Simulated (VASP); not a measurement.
These are PBE GGA with D3 dispersion (Becke-Johnson damping), VASP's PBE PAW potentials (set 64) (plane waves; VASP) values and carry that method's errors.

VASP ran on this input.

INCAR:
```
! general
SYSTEM =MoS2 on Ni
PREC   =Normal
ENCUT  =350
LREAL  =Auto   ! projection in real space or not
LASPH  =.TRUE.   ! aspherical one-centre terms
SYMPREC=1E-4

! electronic loop
EDIFF  =1E-6   ! SCF stop (eV)
NELM   =100
NELMIN =4
ALGO   =Normal
LMAXMIX=4   ! l cut-off of mixed one-centre charges

! smearing
ISMEAR =1   ! Methfessel-Paxton
SIGMA  =0.1

! functional
GGA    =PE   ! PBE
IVDW   =12   ! D3, Becke-Johnson

! spin
ISPIN  =2
MAGMOM =28*0.7 12*0.0

! output
LWAVE  =.FALSE.
LCHARG =.FALSE.
LORBIT =11
LVHAR  =.TRUE.

! other
LDIPOL =.TRUE.
IDIPOL =3
DIPOL  =0.5 0.5 0.5
```

### KPOINTS
```
Automatic mesh
0
Gamma
5 5 1
0 0 0
```

**POSCAR**
```
MoS2 on Ni
54.3404380
  0.1163038104   0.0000000000   0.0000000000
 -0.0581519052   0.1007220442   0.0000000000
  0.0000000000   0.0000000000   0.5000000000
Ni Mo S
28 4 8
Direct
  0.0000000000   1.0000000000   0.2765919619
  0.2398250730   0.0471410902   0.3547071910
  0.1960336748   0.2395165210   0.4327955790
  0.0000000000   1.0000000000   0.5030336001
  0.1427608966   0.4285674754   0.2754626868
  0.3828225799   0.4756023020   0.3536477414
  0.3333330000   0.6666670000   0.4291326346
  0.1479321132   0.4329179554   0.5071722770
  0.2858065788   0.8572391034   0.2754626868
  0.5243976980   0.9072202779   0.3536477414
  0.4784266135   0.0964344264   0.4377520673
  0.2849858423   0.8520678868   0.5071722770
  0.4285999039   0.2854071136   0.2757643051
  0.6666670000   0.3333330000   0.3554806122
  0.6180078130   0.5215733865   0.4377520673
  0.4216417593   0.2751924328   0.5225615747
  0.5714325246   0.7141934212   0.2754626868
  0.8073160172   0.7601749270   0.3547071910
  0.7604834790   0.9565171538   0.4327955790
  0.5670820446   0.7150141577   0.5071722770
  0.7145928864   0.1431927902   0.2757643051
  0.9528589098   0.1926839828   0.3547071910
  0.9035655736   0.3819921870   0.4377520673
  0.7248075672   0.1464493266   0.5225615747
  0.8568072098   0.5714000961   0.2757643051
  0.0927797221   0.6171774201   0.3536477414
  0.0434828462   0.8039663252   0.4327955790
  0.8535506734   0.5783582407   0.5225615747
  0.4999858132   0.4989619456   0.6520809419
  0.5010380544   0.0010238675   0.6520809419
  0.9989761325   0.5000141868   0.6520809419
  0.0000000000   1.0000000000   0.6503515305
  0.3333330000   0.6666670000   0.7116195239
  0.3333330000   0.6666670000   0.5937712703
  0.3280357805   0.1685492185   0.7099620551
  0.3401318943   0.1775872048   0.5905408697
  0.8405124380   0.6719642195   0.7099620551
  0.8374543105   0.6598681057   0.5905408697
  0.8314507815   0.1594875620   0.7099620551
  0.8224127952   0.1625456895   0.5905408697
```

POTCAR, in this order: Ni Mo S (PBE.64 set). Program: vasp_std. Read from the step before: WAVECAR.

The run wrote:

### OSZICAR
```
       N       E                     dE             d eps       ncg     rms          rms(c)
DAV:   1    -0.230774866181E+03   -0.23077E+03   -0.17115E-05  3076   0.370E-02    0.642E-02
DAV:   2    -0.230783459761E+03   -0.85936E-02   -0.14983E-02  5806   0.110E+00    0.182E+00
DAV:   3    -0.230773919095E+03    0.95407E-02   -0.14827E-02  5666   0.107E+00    0.742E-02
DAV:   4    -0.230774791350E+03   -0.87225E-03   -0.88984E-05  5358   0.116E-01    0.787E-02
DAV:   5    -0.230774851619E+03   -0.60269E-04   -0.39303E-05  4994   0.786E-02    0.417E-02
DAV:   6    -0.230774854935E+03   -0.33152E-05   -0.11049E-05  4547   0.419E-02    0.984E-03
DAV:   7    -0.230774855012E+03   -0.77693E-07   -0.18492E-06  2846   0.126E-02
   1 F= -.24712393E+03 E0= -.24712327E+03  d E =-.198699E-02  mag=    16.1592
```

File OUTCAR:
```
------------------------ aborting loop because EDIFF is reached ----------------------------------------
 Edisp (eV)  -16.34907
  FORCE on cell =-STRESS in cart. coord.  units (eV):
  Direction    XX          YY          ZZ          XY          YZ          ZX
  --------------------------------------------------------------------------------------
  Total       8.96186     8.96186   -16.10031    -0.00002    -0.00000     0.00000
  in kB      15.27746    15.27745   -27.44650    -0.00004    -0.00000     0.00000
  external pressure =        1.04 kB  Pullay stress =        0.00 kB
  volume of cell :      939.85
      direct lattice vectors                 reciprocal lattice vectors
     6.320000000  0.000000000  0.000000000     0.158227848  0.091352900  0.000000000
    -3.160000000  5.473280000  0.000000000     0.000000000  0.182705800  0.000000000
     0.000000000  0.000000000 27.170219000     0.000000000  0.000000000  0.036805003
 POSITION                                       TOTAL-FORCE (eV/Angst)
 -----------------------------------------------------------------------------------
      0.00000      0.00000      7.51506        -0.000000     -0.000000      0.482916
      1.36673      0.25802      9.63747        -0.087694     -0.028998      0.088225
      0.48206      1.31094     11.75915        -0.177492     -0.003039     -0.488784
      0.00000      0.00000     13.66753        -0.000000     -0.000000      0.299667
     -0.45202      2.34567      7.48438        -0.009884     -0.013891      0.458547
      0.91654      2.60310      9.60869        -0.061744     -0.009445      0.007910
     -0.00000      3.64886     11.65963        -0.000000     -0.000000     -0.037638
     -0.43309      2.36948     13.77998         0.049620     -0.036129      0.073729
     -0.90258      4.69191      7.48438        -0.007088      0.015506      0.458547
      0.44738      4.96547      9.60869         0.039052     -0.048749      0.007910
      2.71892      0.52781     11.89382         0.049691      0.097508     -0.316180
     -0.89142      4.66361     13.77998        -0.056099     -0.024908      0.073729
      1.80686      1.56211      7.49258        -0.008996      0.004542      0.496632
      3.16000      1.82442      9.65849        -0.000000     -0.000000      0.263653
      2.25764      2.85472     11.89382         0.059599     -0.091788     -0.316180
      1.79517      1.50621     14.19811         0.127070      0.527595     -3.104237
      1.35460      3.90898      7.48438         0.016972     -0.001614      0.458547
      2.70008      4.16065      9.63747         0.018734      0.090444      0.088225
      1.78366      5.23529     11.75915         0.091378     -0.152193     -0.488784
      1.32451      3.91347     13.77998         0.006478      0.061037      0.073729
      4.06374      0.78373      7.49258         0.000565     -0.010062      0.496632
      5.41319      1.05461      9.63747         0.068960     -0.061446      0.088225
      4.50344      2.09075     11.89382        -0.109290     -0.005720     -0.316180
      4.11800      0.80156     14.19811        -0.520446     -0.153751     -3.104237
      3.60940      3.12743      7.49258         0.008431      0.005520      0.496632
     -1.36391      3.37798      9.60869         0.022692      0.058194      0.007910
     -2.26572      4.40033     11.75915         0.086114      0.155232     -0.488784
      3.56683      3.16552     14.19811         0.393375     -0.373844     -3.104237
      1.58319      2.73096     17.71718         0.167645      0.443738      0.004507
      3.16333      0.00560     17.71718        -0.468111     -0.076684      0.004507
      4.73348      2.73672     17.71718         0.300466     -0.367054      0.004507
      0.00000      0.00000     17.67019        -0.000000     -0.000000     -0.435321
     -0.00000      3.64886     19.33486        -0.000000     -0.000000     -0.831875
     -0.00000      3.64886     16.13290        -0.000000     -0.000000     -0.110923
      1.54057      0.92252     19.28982         0.302487     -0.138264     -0.569152
      1.58846      0.97198     16.04512        -0.351394     -0.963413      3.471977
      3.18863      3.67785     19.28982        -0.270984     -0.192829     -0.569152
      3.20753      3.61164     16.04512        -0.658643      0.786023      3.471977
      4.75079      0.87292     19.28982        -0.031503      0.331093     -0.569152
      4.68400      0.88966     16.04512         1.010037      0.177390      3.471977
 -----------------------------------------------------------------------------------
    total drift:                                0.013846     -0.007748      0.044901
  FREE ENERGIE OF THE ION-ELECTRON SYSTEM (eV)
  ---------------------------------------------------
  free  energy   TOTEN  =      -247.1239287615 eV

  energy  without entropy=     -247.1219417682  energy(sigma->0) =     -247.12326643

 total charge

# of ion       s       p       d       tot
------------------------------------------
    1        0.515   0.431   8.314   9.260
    2        0.506   0.515   8.328   9.349
    3        0.518   0.530   8.334   9.382
    4        0.521   0.477   8.364   9.363
    5        0.517   0.429   8.314   9.259
    6        0.513   0.523   8.328   9.364
    7        0.522   0.543   8.335   9.400
    8        0.508   0.470   8.370   9.348
    9        0.517   0.429   8.314   9.259
   10        0.513   0.523   8.328   9.364
   11        0.508   0.510   8.330   9.348
   12        0.508   0.470   8.370   9.348
   13        0.517   0.429   8.312   9.258
   14        0.505   0.507   8.330   9.342
   15        0.508   0.510   8.330   9.348
   16        0.536   0.597   8.455   9.588
   17        0.517   0.429   8.314   9.259
   18        0.506   0.515   8.328   9.349
   19        0.518   0.530   8.334   9.382
   20        0.508   0.470   8.370   9.348
   21        0.517   0.429   8.312   9.258
   22        0.506   0.515   8.328   9.349
   23        0.508   0.510   8.330   9.348
   24        0.536   0.597   8.455   9.588
   25        0.517   0.429   8.312   9.258
   26        0.513   0.523   8.328   9.364
   27        0.518   0.530   8.334   9.382
   28        0.536   0.597   8.455   9.588
   29        0.401   0.568   4.399   5.369
   30        0.401   0.568   4.399   5.369
   31        0.401   0.568   4.399   5.369
   32        0.393   0.556   4.391   5.340
   33        1.365   2.311   0.000   3.676
   34        1.358   2.317   0.000   3.674
   35        1.365   2.320   0.000   3.685
   36        1.344   2.360   0.000   3.704
   37        1.365   2.320   0.000   3.685
   38        1.344   2.360   0.000   3.704
   39        1.365   2.320   0.000   3.685
   40        1.344   2.360   0.000   3.704
--------------------------------------------------
tot         26.878  34.892 251.244 313.014

...
```
(Selected blocks of OUTCAR.)

This is a single-point run: the SCF converged, but the atoms were not relaxed at this level, and forces reach 3.6 eV/Å at the interface.  The moments were started parallel, and other spin orders were not tried in this run.

The cell is a stack of two materials on one in-plane lattice, with the Ni compressed in plane to fit the MoS2.
